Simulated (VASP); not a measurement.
Method: PBE GGA, VASP's PBE PAW potentials (set 64) (plane waves; VASP).

A VASP calculation is set up with these files.

INCAR:
```
! general
SYSTEM =V(111) slab
PREC   =Normal
ENCUT  =400   ! plane-wave cut-off (eV)
LREAL  =.FALSE.   ! projection in real space or not
LASPH  =.TRUE.

! electronic loop
EDIFF  =1E-6   ! SCF stop (eV)
NELM   =100
NELMIN =4
ALGO   =Normal
LMAXMIX=4

! smearing
ISMEAR =1   ! Methfessel-Paxton
SIGMA  =0.1

! functional
GGA    =PE

! output
LWAVE  =.FALSE.
LCHARG =.FALSE.
LORBIT =11
LVHAR  =.TRUE.

! other
LDIPOL =.TRUE.
IDIPOL =3
DIPOL  =0.5 0.5 0.5
```

File KPOINTS:
```
Automatic mesh
0
Gamma
8 8 1
0 0 0
```

**POSCAR**
```
V(111) slab
1
    4.2347624959     0.0000000000     0.0000000000
   -2.1173817421     3.6674120201     0.0000000000
    0.0000000000     0.0000000000    25.1969152690
V
12
Direct
  0.3333330000   0.6666670000   0.3245117203
  0.0000000000   0.0000000000   0.3506559889
  0.6666670000   0.3333330000   0.3778944840
  0.3333330000   0.6666670000   0.4158552545
  0.0000000000   0.0000000000   0.4491070758
  0.6666670000   0.3333330000   0.4829850331
  0.3333330000   0.6666670000   0.5170149669
  0.0000000000   0.0000000000   0.5508929242
  0.6666670000   0.3333330000   0.5841447455
  0.3333330000   0.6666670000   0.6221055160
  0.0000000000   0.0000000000   0.6493440111
  0.6666670000   0.3333330000   0.6754882797
```

POTCAR, in this order: V_sv (PBE.64 set). Program: vasp_std. Read from the step before: WAVECAR.

What VASP printed:

File OSZICAR:
```
       N       E                     dE             d eps       ncg     rms          rms(c)
DAV:   1    -0.102654495642E+03   -0.10265E+03   -0.76305E-04  2427   0.154E-01    0.131E-01
DAV:   2    -0.102664198724E+03   -0.97031E-02   -0.48100E-02  2440   0.118E+00    0.103E+00
DAV:   3    -0.102654597166E+03    0.96016E-02   -0.38660E-02  2472   0.110E+00    0.228E-01
DAV:   4    -0.102654311506E+03    0.28566E-03   -0.24561E-03  2448   0.282E-01    0.222E-02
DAV:   5    -0.102654330077E+03   -0.18571E-04   -0.14849E-04  2398   0.631E-02    0.325E-02
DAV:   6    -0.102654323732E+03    0.63444E-05   -0.51027E-05  2368   0.445E-02    0.868E-03
DAV:   7    -0.102654323486E+03    0.24596E-06   -0.53450E-06  1880   0.148E-02
   1 F= -.10265432E+03 E0= -.10265461E+03  d E =0.872886E-03
```

**OUTCAR**
```
------------------------ aborting loop because EDIFF is reached ----------------------------------------
  FORCE on cell =-STRESS in cart. coord.  units (eV):
  Direction    XX          YY          ZZ          XY          YZ          ZX
  --------------------------------------------------------------------------------------
  Total       -0.8115199     -0.8115199     -1.6489299      0.0000001      0.0000000     -0.0000000
  in kB       -3.3225659     -3.3225661     -6.7511328      0.0000004      0.0000000     -0.0000000
  external PRESSURE =      -4.4654216 kB  Pullay stress =       0.0000000 kB
  volume of cell :      391.32
      direct lattice vectors                 reciprocal lattice vectors
     4.234762496  0.000000000  0.000000000     0.236140752  0.136335954  0.000000000
    -2.117381742  3.667412020  0.000000000     0.000000000  0.272671844  0.000000000
     0.000000000  0.000000000 25.196915269     0.000000000  0.000000000  0.039687398
 POSITION                                       TOTAL-FORCE (eV/Angst)
 -----------------------------------------------------------------------------------
     -0.00000      2.44494      8.17669        -0.000000      0.000000     -0.009209
      0.00000      0.00000      8.83545         0.000000     -0.000000     -0.019123
      2.11738      1.22247      9.52178        -0.000000      0.000000      0.018405
     -0.00000      2.44494     10.47827         0.000000      0.000000      0.013306
      0.00000      0.00000     11.31611         0.000000     -0.000000      0.009369
      2.11738      1.22247     12.16973        -0.000000     -0.000000      0.016116
     -0.00000      2.44494     13.02718         0.000000      0.000000     -0.016116
      0.00000      0.00000     13.88080         0.000000      0.000000     -0.009369
      2.11738      1.22247     14.71865         0.000000      0.000000     -0.013306
     -0.00000      2.44494     15.67514        -0.000000      0.000000     -0.018405
      0.00000      0.00000     16.36147         0.000000      0.000000      0.019123
      2.11738      1.22247     17.02022         0.000000     -0.000000      0.009209
 -----------------------------------------------------------------------------------
    total drift:                                0.000000      0.000000      0.000000
  FREE ENERGIE OF THE ION-ELECTRON SYSTEM (eV)
  ---------------------------------------------------
  free  energy   TOTEN  =      -102.6543234864 eV

  energy  without entropy=     -102.6551963728  energy(sigma->0) =     -102.65461445

 total charge

# of ion       s       p       d       tot
------------------------------------------
    1        2.356   6.093   3.199  11.649
    2        2.365   6.169   3.201  11.735
    3        2.341   6.225   3.065  11.630
    4        2.353   6.239   3.158  11.750
    5        2.346   6.224   3.128  11.698
    6        2.344   6.235   3.078  11.658
    7        2.344   6.235   3.078  11.658
    8        2.346   6.224   3.128  11.698
    9        2.353   6.239   3.158  11.750
   10        2.341   6.225   3.065  11.630
   11        2.365   6.169   3.201  11.735
   12        2.356   6.093   3.199  11.649
--------------------------------------------------
tot         28.210  74.370  37.659 140.239
```
(Selected blocks of OUTCAR.)

The cell is a thin slab with vacuum, built from V (bcc): (111) face. The run is not spin-polarised, so no magnetic state was tried.
